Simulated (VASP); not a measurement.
# LiHfP (P3m1) in VASP: a series of runs, part 2 of 2

VASP 6.6.1. The steps go on from the part before.

## (4) Relaxation of cell and atoms, LDA

This run uses another cell than the first one, of 24.31 Å³/atom.

The input, INCAR:

```
  PREC = Accurate
  ENCUT = 600
  EDIFF = 1E-6
  ISMEAR = 0
  SIGMA = 0.02
  LREAL = F
  LASPH = T
  NELM = 100
  ALGO = Normal
  ISIF = 3
  LWAVE = F
  LCHARG = F
  GGA = CA
  IBRION = 2
  NSW = 80
  EDIFFG = -0.001
```

The input, KPOINTS:

```
regular mesh
0
Gamma
  10 10 6
```

The input, POSCAR:

```
LiHfP
1.0
    3.6435490924      0.0000000000      0.0000000000
   -1.8217745462      3.1554060740      0.0000000000
    0.0000000000      0.0000000000      6.3447083074
Hf Li P
1 1 1
Direct
    0.0000000000      0.0000000000      0.0239471830
    0.3333333333      0.6666666667      0.6111344875
    0.3333333333      0.6666666667      0.2219183297
```

Potentials or basis: VASP PAW LDA potentials, release 64 (Hf_pv, Li_sv, P).

Command:

```sh
> cat potpaw_LDA.64/Hf_pv/POTCAR potpaw_LDA.64/Li_sv/POTCAR potpaw_LDA.64/P/POTCAR > POTCAR
> mpirun -np 1 vasp_std > vasp.out
```

OUTCAR:

```text
PREC = Accurate
   ENCUT = 600
   EDIFF = 1E-6
   ISMEAR = 0
   LREAL = F
   LASPH = T
   NELM = 100
   ISIF = 3
   GGA = CA
   IBRION = 2
   NSW = 80
   EDIFFG = -0.001

 ion  position               nearest neighbor table
   1  0.000  0.000  0.024-   3 2.45   3 2.45   3 2.45
   2  0.333  0.667  0.611-   3 2.47
   3  0.333  0.667  0.222-   1 2.45   1 2.45   1 2.45   2 2.47

  LATTYP: Found a hexagonal cell.
 ALAT       =     3.6435490924
 C/A-ratio  =     1.7413538686

  Lattice vectors:

 A1 = (   3.6435490924,   0.0000000000,   0.0000000000)
 A2 = (  -1.8217745462,   3.1554060740,   0.0000000000)
 A3 = (   0.0000000000,   0.0000000000,   6.3447083074)

Analysis of symmetry for initial positions (statically):
=====================================================================
 Subroutine PRICEL returns:
 Original cell was already a primitive cell.

 Routine SETGRP: Setting up the symmetry group for a
 hexagonal supercell.

 Subroutine GETGRP returns: Found  6 space group operations
 (whereof  6 operations were pure point group operations)
 out of a pool of 24 trial point group operations.

The static configuration has the point symmetry C_3v.

Analysis of symmetry for dynamics (positions and initial velocities):
=====================================================================
 Subroutine PRICEL returns:
 Original cell was already a primitive cell.

 Routine SETGRP: Setting up the symmetry group for a
 hexagonal supercell.

 Subroutine GETGRP returns: Found  6 space group operations
 (whereof  6 operations were pure point group operations)
 out of a pool of 24 trial point group operations.

The dynamic configuration has the point symmetry C_3v.

 Subroutine INISYM returns: Found  6 space group operations
 (whereof  6 operations are pure point group operations),
 and found     1 'primitive' translations

----------------------------------------------------------------------------------------

                                     Primitive cell

  volume of cell :      72.9443

  direct lattice vectors                    reciprocal lattice vectors
     3.643549092  0.000000000  0.000000000     0.274457672  0.158458211  0.000000000
    -1.821774546  3.155406074  0.000000000     0.000000000  0.316916421  0.000000000
     0.000000000  0.000000000  6.344708307     0.000000000  0.000000000  0.157611659

  length of vectors
     3.643549092  3.643549092  6.344708307     0.316916421  0.316916421  0.157611659

  position of ions in fractional coordinates (direct lattice)
     0.000000000  0.000000000  0.023947183
     0.333333333  0.666666667  0.611134488
     0.333333333  0.666666667  0.221918330

  ion indices of the primitive-cell ions
   primitive index   ion index
                 1           1
                 2           2
                 3           3

----------------------------------------------------------------------------------------

 KPOINTS: regular mesh

Automatic generation of k-mesh.
 Grid dimensions read from file:
 generate k-points for:   10   10    6

 Generating k-lattice:

  Cartesian coordinates                     Fractional coordinates (reciprocal lattice)
     0.027445767  0.015845821  0.000000000     0.100000000  0.000000000  0.000000000
[... 61 lines left out ...]
   EDIFFG = -.1E-02   stopping-criterion for IOM
   NSW    =     80    number of steps for IOM
   IBRION =      2    ionic relax: 0-MD 1-quasi-New 2-CG
   NFREE  =      1    steps in history (QN), initial steepest desc. (CG)
   ISIF   =      3    stress and relaxation
   ISYM   =      2    0-nonsym 1-usesym 2-fastsym
   POTIM  = 0.5000    time-step for ionic-motion
   TEBEG  =    0.0;   TEEND  =   0.0 temperature during run
   PSTRESS=    0.0 pullay stress
   NELECT =      18.0000    total number of electrons
   NUPDOWN=      -1.0000    fix difference up-down
   EMIN   =  10.00;   EMAX   =-10.00  energy-range for DOS
   EFERMI =   0.00;   METHOD = LEGACY
   ISMEAR =     0;   SIGMA  =   0.02  broadening in eV -4-tet -1-fermi 0-gaus
   EFERMI_NEDOS =   21; number of points for ismear=-14 and -15
   IALGO  =     38    algorithm
   IMIX   =      4    mixing-type and parameters
     AMIX     =   0.40;   BMIX     =  1.00
     AMIX_MAG =   1.60;   BMIX_MAG =  1.00
  volume/ion in A,a.u.               =      24.31       164.08
  Fermi-wavevector in a.u.,A,eV,Ry     =   1.026838  1.940442 14.345925  1.054396
  Thomas-Fermi vector in A             =   2.160751
   LORBIT       =      0    0 simple, 1 ext, 2 COOP (PROOUT), +10 PAW based schemes
   GGA     = CA    functional components
   LHFCALC =     F    Hartree Fock is set to
   AEXX    =    0.0000 exact exchange contribution
   IVDW    =     0    specifies the selected vdW correction
   LEPSILON=     F    determine dielectric tensor
   LRPA    =     F    only Hartree local field effects (RPA)
 conjugate gradient relaxation of ions
 non-spin polarized calculation
 Gauss-broadening in eV      SIGMA  =   0.02
  energy-cutoff  :      600.00
  volume of cell :       72.94
 maximum number of plane-waves:      2474
 NGX is ok and might be reduce to    30
   NGX = 15   NGY = 15   NGZ = 25

--------------------------------------- Ionic step        1  -------------------------------------------

 number of electron      18.0000004 magnetization

 Free energy of the ion-electron system (eV)
  ---------------------------------------------------
  ext. energy  EPLUGINS =         0.00000000
  ---------------------------------------------------
  free energy    TOTEN  =       -19.15738840 eV

  energy without entropy =      -19.15738840  energy(sigma->0) =      -19.15738840

------------------------ aborting loop because EDIFF is reached ----------------------------------------

  FORCE on cell =-STRESS in cart. coord.  units (eV):
  Direction    XX          YY          ZZ          XY          YZ          ZX
  --------------------------------------------------------------------------------------
  -------------------------------------------------------------------------------------
  Total       -0.7728524     -0.7728524     -0.8181151      0.0000000      0.0000000      0.0000000
  in kB      -16.9752271    -16.9752271    -17.9693946      0.0000000      0.0000000      0.0000000
  external PRESSURE =     -17.3066162 kB  Pullay stress =       0.0000000 kB
[... 92 lines left out ...]
  FREE ENERGIE OF THE ION-ELECTRON SYSTEM (eV)
  ---------------------------------------------------
  free  energy   TOTEN  =       -19.1670973663 eV

  energy  without entropy=      -19.1670973663  energy(sigma->0) =      -19.16709737

[... ionic steps 4 to 33 ...]

--------------------------------------- Ionic step       34  -------------------------------------------

 number of electron      18.0000002 magnetization

------------------------ aborting loop because EDIFF is reached ----------------------------------------
[... 69 lines left out ...]
--------------------------------------- Ionic step       36  -------------------------------------------

 number of electron      18.0000002 magnetization

 Free energy of the ion-electron system (eV)
  ---------------------------------------------------
  ext. energy  EPLUGINS =         0.00000000
  ---------------------------------------------------
  free energy    TOTEN  =       -19.16921506 eV

  energy without entropy =      -19.16921506  energy(sigma->0) =      -19.16921506

 E-fermi :   2.6137     XC(G=0):  -8.9400

 val. band max:        2.5209457368   @ k =   0.2000   0.2000   0.5000
 cond. band min:       2.8190469854   @ k =   0.2000   0.2000   0.5000
 fundamental gap:      0.2981012486
 Fermi energy:         2.6137260600

 k-point     1 :       0.0000    0.0000    0.0000
  band No.  band energies     occupation
      1     -42.8997      2.00000
      2     -28.1815      2.00000
      3     -27.9568      2.00000
      4     -27.9568      2.00000
      5      -8.2248      2.00000
      6      -1.8081      2.00000
      7       0.7716      2.00000
      8       0.7716      2.00000
      9       0.7972      2.00000
     10       4.3221      0.00000
     11       4.3221      0.00000
     12       4.8067      0.00000
     13       7.8446      0.00000
[... 354 lines left out ...]
  band No.  band energies     occupation
      1     -42.8980      2.00000
      2     -28.1567      2.00000
      3     -28.1488      2.00000
      4     -28.0036      2.00000
      5      -6.9386      2.00000
      6      -1.8148      2.00000
      7       0.0951      2.00000
      8       0.9492      2.00000
      9       2.2830      2.00000
     10       3.0116      0.00000
     11       3.8983      0.00000
     12       6.1050      0.00000
     13       6.2585      0.00000

 [... further k-points ...]
[... 5 lines left out ...]
  --------------------------------------------------------------------------------------
  -------------------------------------------------------------------------------------
  Total       -0.0008901     -0.0008901     -0.0016090      0.0000000      0.0000000     -0.0000000
  in kB       -0.0201922     -0.0201922     -0.0364995      0.0000000      0.0000000     -0.0000000
  external PRESSURE =      -0.0256280 kB  Pullay stress =       0.0000000 kB
[... 18 lines left out ...]
  FREE ENERGIE OF THE ION-ELECTRON SYSTEM (eV)
  ---------------------------------------------------
  free  energy   TOTEN  =       -19.1692150557 eV

  energy  without entropy=      -19.1692150557  energy(sigma->0) =      -19.16921506

 reached required accuracy - stopping structural energy minimisation
```

It took 11 min on 1 thread of AMD EPYC 7R43 (Zen 3), shared host; peak memory 0.23 GiB.

What came out:

| Property | Result |
| --- | --- |
| Free energy | -19.1692 eV |
| Relaxed volume | 23.54 Å³/atom |
| Relaxed cell | a = 3.614 Å, b = 3.614 Å, c = 6.243 Å, α = 90.00°, β = 90.00°, γ = 120.00° |
| Space group after relaxing (to 0.1 Å) | P3m1 (No. 156) |
| Energy gained by relaxing | 3.9 meV/atom |
| Ionic steps | 36 |
| Pressure after relaxing | 0.0 GPa |
| Band gap on the k mesh | 0.30 eV |

Step by step:
| step | energy change (eV) | largest force (eV/Å) | pressure (GPa) | volume (Å³) |
| --- | --- | --- | --- | --- |
| 1 | 0.0000 | 0.2472 | -1.73 | 72.94 |
| 2 | -0.0025 | 0.4212 | 1.33 | 70.21 |
| 3 | -0.0097 | 0.1107 | -0.15 | 71.45 |
| 4 | -0.0111 | 0.0637 | -0.08 | 71.12 |
| 5 | -0.0117 | 0.0252 | -0.01 | 70.73 |
| 6 | -0.0118 | 0.0189 | -0.01 | 70.70 |
| 7 | -0.0118 | 0.0022 | 0.02 | 70.60 |
| 8 | -0.0118 | 0.0028 | 0.03 | 70.61 |
| 9 | -0.0118 | 0.0104 | 0.01 | 70.65 |
| 10 | -0.0118 | 0.0039 | 0.01 | 70.61 |
| 11 | -0.0118 | 0.0035 | 0.01 | 70.61 |
| 12 | -0.0118 | 0.0071 | -0.01 | 70.63 |
| 13 | -0.0118 | 0.0056 | -0.02 | 70.62 |
| 14 | -0.0118 | 0.0038 | -0.01 | 70.62 |
| 15 | -0.0118 | 0.0017 | 0.00 | 70.61 |
| 16 | -0.0118 | 0.0032 | 0.02 | 70.59 |
| 17 | -0.0118 | 0.0004 | 0.02 | 70.60 |
| 18 | -0.0118 | 0.0011 | 0.02 | 70.61 |
| 19 | -0.0118 | 0.0015 | 0.01 | 70.61 |
| 20 | -0.0118 | 0.0016 | 0.01 | 70.62 |
| 21 | -0.0118 | 0.0053 | -0.01 | 70.64 |
| 22 | -0.0118 | 0.0026 | -0.01 | 70.62 |
| 23 | -0.0118 | 0.0017 | -0.01 | 70.62 |
| 24 | -0.0118 | 0.0017 | 0.00 | 70.62 |
| 25 | -0.0118 | 0.0017 | 0.00 | 70.62 |
| 26 | -0.0118 | 0.0015 | 0.00 | 70.62 |
| 27 | -0.0118 | 0.0010 | 0.01 | 70.62 |
| 28 | -0.0118 | 0.0013 | 0.01 | 70.62 |
| 29 | -0.0118 | 0.0020 | 0.01 | 70.62 |
| 30 | -0.0118 | 0.0018 | 0.01 | 70.62 |
| 31 | -0.0118 | 0.0016 | 0.01 | 70.62 |
| 32 | -0.0118 | 0.0005 | 0.01 | 70.63 |
| 33 | -0.0118 | 0.0054 | -0.01 | 70.64 |
| 34 | -0.0118 | 0.0021 | -0.03 | 70.63 |
| 35 | -0.0118 | 0.0009 | -0.01 | 70.63 |
| 36 | -0.0118 | 0.0006 | 0.00 | 70.63 |

Final structure:
```cif
data_structure
_symmetry_space_group_name_H-M 'P 1'
_symmetry_Int_Tables_number 1
_cell_length_a 3.6144
_cell_length_b 3.6144
_cell_length_c 6.2430
_cell_angle_alpha 90.000
_cell_angle_beta 90.000
_cell_angle_gamma 120.000
_cell_volume 70.63
loop_
_atom_site_label
_atom_site_type_symbol
_atom_site_fract_x
_atom_site_fract_y
_atom_site_fract_z
_atom_site_occupancy
Hf1 Hf 0.00000 0.00000 0.02293 1
Li1 Li 0.33333 0.66667 0.61183 1
P1 P 0.33333 0.66667 0.22225 1
```

Levels at points of the mesh, in eV from the valence-band top:
```csv
k point,band 7,band 8,band 9,band 10,band 11,band 12
"(0.00, 0.00, 0.00)",-1.75,-1.75,-1.72,1.80,1.80,2.29
"(0.50, 0.00, 0.00)",-2.44,-1.56,-0.22,0.46,1.59,3.58
"(0.00, 0.00, 0.50)",-1.74,-1.74,-1.00,1.77,1.77,1.90
"(0.50, 0.00, 0.50)",-2.40,-1.59,-0.30,0.70,0.82,3.60
```

Caveat: the cutoff is under 1.25 times the usual one of these potentials, so pressure, stress and relaxed cells hold a basis-set (Pulay) error; semilocal functionals underestimate gaps, and a narrow one can read as zero; spin-orbit coupling is left out, which moves the levels of the heavy elements.

## (5) Relaxation of cell and atoms, PBE

This run uses another cell than the first one, of 24.31 Å³/atom.

The input, INCAR:

```
  PREC = Accurate
  ENCUT = 600
  EDIFF = 1E-7
  ISMEAR = 0
  SIGMA = 0.02
  LREAL = False
  LASPH = True
  NELM = 60
  ALGO = Normal
  ISIF = 3
  LWAVE = False
  LCHARG = False
  GGA = PE
  IBRION = 2
  NSW = 80
  EDIFFG = -0.001
```

The input, KPOINTS:

```
Automatic mesh
0
Gamma
  10 10 6
```

POSCAR is that of step 4.

Potentials or basis: VASP PAW PBE potentials, release 64 (Hf_pv, Li_sv, P).

Command:

```sh
> cat potpaw_PBE.64/Hf_pv/POTCAR potpaw_PBE.64/Li_sv/POTCAR potpaw_PBE.64/P/POTCAR > POTCAR
> mpirun -np 1 vasp_std > vasp.out
```

Wall time 12 min (1 thread of AMD EPYC 7R43 (Zen 3), shared host); peak memory 0.26 GiB.

Results (log left out):

* Free energy: -17.7684 eV
* Relaxed volume: 25.08 Å³/atom
* Relaxed cell: a = 3.691 Å, b = 3.691 Å, c = 6.378 Å, α = 90.00°, β = 90.00°, γ = 120.00°
* Space group after relaxing (to 0.1 Å): P3m1 (No. 156)
* Energy gained by relaxing: 4.1 meV/atom
* Ionic steps: 24
* Pressure after relaxing: 0.0 GPa
* Band gap on the k mesh: 0.37 eV (least direct gap 0.37 eV)

The path:
```
step  energy change (eV)  largest force (eV/Å)  pressure (GPa)  volume (Å³)
   1              0.0000                0.2775            1.79        72.94
   2             -0.0024                0.4110           -1.23        75.85
   3             -0.0106                0.1008            0.13        74.47
   4             -0.0114                0.0693            0.08        74.73
   5             -0.0121                0.0131           -0.02        75.26
   6             -0.0121                0.0132           -0.02        75.28
   7             -0.0122                0.0082            0.00        75.25
   8             -0.0122                0.0055            0.01        75.23
   9             -0.0122                0.0072           -0.02        75.26
  10             -0.0122                0.0033            0.00        75.24
  11             -0.0122                0.0033            0.00        75.25
  12             -0.0122                0.0054           -0.01        75.26
  13             -0.0122                0.0038           -0.01        75.25
  14             -0.0122                0.0035           -0.01        75.25
  15             -0.0122                0.0034           -0.01        75.25
  16             -0.0122                0.0026            0.00        75.25
  17             -0.0122                0.0021            0.00        75.25
  18             -0.0122                0.0016           -0.01        75.25
  19             -0.0122                0.0016           -0.01        75.25
  20             -0.0122                0.0017            0.00        75.25
  21             -0.0122                0.0016            0.00        75.25
  22             -0.0122                0.0017            0.00        75.25
  23             -0.0122                0.0024            0.01        75.24
  24             -0.0122                0.0001            0.00        75.25
```

Final structure:
```yaml
crystal:
  lattice:
    - [3.69110, 0.00000, 0.00000]
    - [-1.84555, 3.19659, 0.00000]
    - [0.00000, 0.00000, 6.37768]
  atoms:
    - { symbol: Hf, position: [0.00000, 0.00000, 0.02503] }
    - { symbol: Li, position: [0.33333, 0.66667, 0.61054] }
    - { symbol: P, position: [0.33333, 0.66667, 0.22142] }
```

Levels at points of the mesh, in eV from the valence-band top:
```csv
k point,band 5,band 6,band 7,band 8,band 9,band 10,band 11,band 12,band 13
"(0.00, 0.00, 0.00)",-10.65,-4.15,-1.77,-1.77,-1.73,1.78,1.78,2.30,5.09
"(0.50, 0.00, 0.00)",-9.49,-4.21,-2.36,-1.61,-0.20,0.49,1.50,3.40,3.53
"(0.00, 0.00, 0.50)",-10.64,-4.42,-1.76,-1.76,-0.98,1.75,1.75,1.91,4.10
"(0.50, 0.00, 0.50)",-9.49,-4.14,-2.34,-1.63,-0.29,0.70,0.90,3.42,3.52
```

Caveat: the cutoff is under 1.25 times the usual one of these potentials, so pressure, stress and relaxed cells hold a basis-set (Pulay) error; semilocal functionals underestimate gaps, and a narrow one can read as zero; spin-orbit coupling is left out, which moves the levels of the heavy elements.

## (6) Overview

| task | level | potentials or basis | cell | cutoff (eV) | gap on the mesh (eV) | pressure (GPa) | relaxed volume (Å³/atom) | largest force (eV/Å) |
| --- | --- | --- | --- | --- | --- | --- | --- | --- |
| single point | LDA | VASP PAW LDA potentials, release 64 (Hf_pv, Li_sv, P) | a = 3.615, b = 3.615, c = 6.242 Å, angles 90.0, 90.0, 120.0°, 3 atoms, atomic positions A | 520 | 0.30 | - | - | 0.01 |
| single point | PBE | VASP PAW PBE potentials, release 64 (Hf_pv, Li_sv, P) | a = 3.695, b = 3.695, c = 6.380 Å, angles 90.0, 90.0, 120.0°, 3 atoms, atomic positions B | 520 | 0.37 | - | - | 0.04 |
| relaxation of cell and atoms | LDA | VASP PAW LDA potentials, release 64 (Hf_pv, Li_sv, P) | relaxed from a = 3.644, b = 3.644, c = 6.345 Å, angles 90.0, 90.0, 120.0°, 3 atoms, atomic positions C | 600 | 0.30 | 0.0 | 23.54 | - |
| relaxation of cell and atoms | PBE | VASP PAW PBE potentials, release 64 (Hf_pv, Li_sv, P) | relaxed from a = 3.644, b = 3.644, c = 6.345 Å, angles 90.0, 90.0, 120.0°, 3 atoms, atomic positions C | 600 | 0.37 | 0.0 | 25.08 | - |

Alike in all rows: no spin polarisation; k mesh 10 × 10 × 6; smearing gaussian 0.02 eV.

Caveats: the cutoff is under 1.25 times the usual one of these potentials, so pressure, stress and relaxed cells hold a basis-set (Pulay) error; semilocal functionals underestimate gaps, and a narrow one can read as zero; spin-orbit coupling is left out, which moves the levels of the heavy elements.

Total energies depend on the potentials used, so only differences within one code and one set of settings carry meaning.
